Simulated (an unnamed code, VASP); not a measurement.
# Cross-check of W2C between VASP and the unnamed code, part 2 of 2

Wanted: the spread between two codes on one cell, functional and k mesh. Of the first pair: The structure shown is the start of the unnamed-code relaxation below; VASP solves that cell, so the two are compared at the walk's first step.

VASP 6.6.1 and the unnamed code.

So far. Step 3 (VASP: single point, PBE, start cell, pair 1): The run ends at a pressure of 3.18 GPa, with forces up to 1.4 eV/Å. Step 6 (VASP: single point, PBE, relaxed cell, pair 2): The run ends at a pressure of -0.18 GPa, with forces up to 0.024 eV/Å.

## (8) the unnamed code: relaxation, PBE

Level of this step: the unnamed code beside VASP: Kohn-Sham DFT, plane waves, PBE (unnamed code).

The two programs are compared at the cell with which this relaxation starts, whose forces are those of its first step.

The structure compared here is the start of the unnamed-code relaxation; VASP solves that cell, so the two are compared at the walk's first step.

Contents of input.yaml:

```yaml
crystal:
  lattice:
    - [2.8676834885, 0.0, 0.0]
    - [-1.4338417442, 2.483486751, 0.0]
    - [0.0, 0.0, 28.6]
  atoms:
    - { symbol: C, position: [0.0, 0.0, 0.3496503497] }
    - { symbol: W, position: [0.3333333333, 0.6666666667, 0.3962911893] }
    - { symbol: W, position: [0.6666666667, 0.3333333333, 0.30300951] }
  periodic: [true, true, false]
kpoints:
  mp_grid: { grid: [18, 18, 1] }
hamiltonian:
  xc: pbe
  pseudopotentials: { kind: paw, paw: { folder: soft_1 } }
scf:
  occupations: { method: gaussian, width: 0.1 }
output:
  forces: true
  stress: true
  eigenvalues: true
  write_density: true
  write_potential: true
  elf: true
  volumetric_format: npy
relax:
  adjacent_minimum: "off"
  f_tol: 0.005
  max_steps: 80
  cell: { stress_2d_tol: 0.02 }
```

Command:

```console
dft run input.yaml --threads 4 --pin off --max-ram 16384MiB --backend cpu --events-out ev --progress --plain --runs-dir out
```

Numbers of over 12 decimals in the logs are rounded to 6 here.

The log of the run:

```text
[...]
Crystal: 3 atoms, lattice volume = 203.685 Å³
Basis set: ecut = 420 eV, 3983 PW (Γ), exchange–correlation on 40×40×384 points (8 copies of the dense FFT grid, shifted against one another)
Bands: 20, of which v1, the nominal top of the filled ones, is band 16 counted from 1 (15 counted from 0)
Symmetry: 12 space group operations
[...]
k-points: 37 of 324
[...]
--- Relaxed structure (4 steps of the walk, 3 accepted, 1 SCFs on fresh bases) ---
[...]
cell:  # Å, volume = 204.8560 Å³
    - [2.875915, -2.895051341474056e-11, 0]
    - [-1.437957, 2.490615, 0]
    - [0, 0, 28.6]
  atoms:
    - { symbol: C, position: [0, 0, 0.349650] }
    - { symbol: W, position: [0.333333, 0.666667, 0.395861] }
    - { symbol: W, position: [0.666667, 0.333333, 0.303440] }
[key lines of the parts left out:]
SCF converged after 6 iterations
Free energy (F): -21019.726173 eV
Fermi energy:    -5.195853 eV
P = ½ c Tr σ = 0.0023 N/m
```

Elapsed: 14 s, on 4 threads of Arm Neoverse V2, shared host; peak memory 0.55 GiB.

## (9) VASP: single point, PBE, start cell, pair 3

The same cell, functional, mesh and smearing now go to VASP, with its own data sets.

Contents of INCAR:

```
SYSTEM = W2C
PREC = Accurate
ENCUT = 520
EDIFF = 1E-06
NELM = 120
ISMEAR = 0
SIGMA = 0.1
LREAL = .FALSE.
ALGO = Normal
GGA = PE
NBANDS = 14
LASPH = .TRUE.
LORBIT = 11
LWAVE = .FALSE.
LCHARG = .FALSE.
ISIF = 2
LDIPOL = .TRUE.
IDIPOL = 3
DIPOL = 0.5 0.5 0.35
LVHAR = .TRUE.
GGA_COMPAT = .FALSE.
NELMDL = -8
KPAR = 2
```

Contents of POSCAR:

```
W2C
1.0
    2.8676830000      0.0000000000      0.0000000000
   -1.4338420000      2.4834870000      0.0000000000
    0.0000000000      0.0000000000     28.6000000000
C W
1 2
Direct
    0.0000000000      0.0000000000      0.3496503497
    0.3333333333      0.6666666667      0.3962911888
    0.6666666667      0.3333333333      0.3030095105
```

Contents of KPOINTS:

```
Automatic mesh
0
Gamma
18 18 1
0 0 0
```

The projector-augmented-wave data sets are C and W (PBE family, release 64).

Command:

```console
mpirun -np 2 vasp_std
```

The log of the run:

```text
[... set-up lines as in an earlier step ...]
 entering main loop
       N       E                     dE             d eps       ncg     rms          rms(c)
DAV:   1     0.100093259005E+03    0.10009E+03   -0.53052E+03  1036   0.829E+02
DAV:   2    -0.239738515589E+02   -0.12407E+03   -0.11818E+03  1820   0.173E+02
DAV:   3    -0.363537738006E+02   -0.12380E+02   -0.12033E+02  1450   0.652E+01
DAV:   4    -0.367573704965E+02   -0.40360E+00   -0.39897E+00  1498   0.137E+01
[...]
DAV:  23    -0.321348075568E+02   -0.21870E-05   -0.53036E-08   872   0.638E-04    0.234E-04
DAV:  24    -0.321348096786E+02   -0.21217E-05   -0.77200E-08   882   0.682E-04    0.466E-04
DAV:  25    -0.321348102248E+02   -0.54628E-06   -0.27707E-08   872   0.503E-04
   1 F= -.32134810E+02 E0= -.32130850E+02  d E =-.792043E-02
```

Hardware: 2 MPI ranks of Intel Xeon Platinum 8375C at 2.90GHz (Ice Lake), shared host.

From OUTCAR (step 9):

```text
  Total       -0.1794486     -0.1794487     -0.3464445      0.0000000      0.0000000      0.0000000
  in kB       -1.4115349     -1.4115357     -2.7251171      0.0000003      0.0000000      0.0000000
  external PRESSURE =      -1.8493959 kB  Pullay stress =       0.0000000 kB

 POSITION                                       TOTAL-FORCE (eV/Angst)
 -----------------------------------------------------------------------------------
      0.00000      0.00000     10.00000        -0.000000     -0.000000     -0.000000
     -0.00000      1.65566     11.33393        -0.000000     -0.000000     -0.122330
      1.43384      0.82783      8.66607         0.000000      0.000000      0.122330
 -----------------------------------------------------------------------------------
    total drift:                               -0.000000      0.000000      0.000005

  FREE ENERGIE OF THE ION-ELECTRON SYSTEM (eV)
  ---------------------------------------------------
  free  energy   TOTEN  =       -32.1348102248 eV

  energy  without entropy=      -32.1268897936  energy(sigma->0) =      -32.13085001

[... 3 further parts left out ...]
[key lines of the parts left out:]
E-fermi :  -2.6927
```

The run ends at a pressure of -0.18 GPa, with forces up to 0.12 eV/Å.

## (10) Side by side

What differs besides the data sets and the points named for the pairs above, as far as they apply: the data sets hold 32 valence electrons in the unnamed code (on its PAW soft_1 files) and 16 in VASP; the cutoff is 420 eV in the unnamed code and 520 eV in VASP. Total energies have different zeros and are not compared.

Forces (eV/Å; atoms numbered as in POSCAR):

```tsv
atom	unnamed code x, y, z	VASP x, y, z
C1	0.000, 0.000, 0.000	0.000, 0.000, 0.000
W2	0.000, 0.000, -0.100	0.000, 0.000, -0.122
W3	0.000, 0.000, 0.100	0.000, 0.000, 0.122
```

The forces differ by 11 meV/Å r.m.s., which is 18.4 % of the r.m.s. force of 0.058 eV/Å (both taken over all components). Where the cell holds vacuum, a pressure given here is an average over it and none of the material.

## (11) What came out

```json
{"r.m.s. force difference (single point, PBE, start cell, pair 1)": "0.40 % of the r.m.s. force", "r.m.s. force difference (single point, PBE, relaxed cell, pair 2)": "11 meV/Å", "r.m.s. force difference (single point, PBE, start cell, pair 3)": "11 meV/Å"}
```

What this shows: The r.m.s. force difference is 11 meV/Å (single point, PBE, relaxed cell, pair 2), within the 12 meV/Å picked in this series as the mark of a large difference. The data sets hold unlike numbers of valence electrons (32 in the unnamed code and 16 in VASP), so part of the differences may come from the potentials. 3 further pairs of this series are not shown here. How closely two codes agree says nothing of how well the functional describes the real material.

[Lines on the potential files, build, host, timing and source positions are cut from VASP's logs without a mark.]

[Logs are printed without paths, hosts, clocks, repeated set-up lines and the standing remarks that a program may print on its own settings, such as how far it seeks lower states.]

[Hosts, paths, dates, database ids (printed as entryN), source tags and the programs' standing remarks are cut or masked in the printed files.]

[VASP runs that did not converge can be left out without a line of their own.]
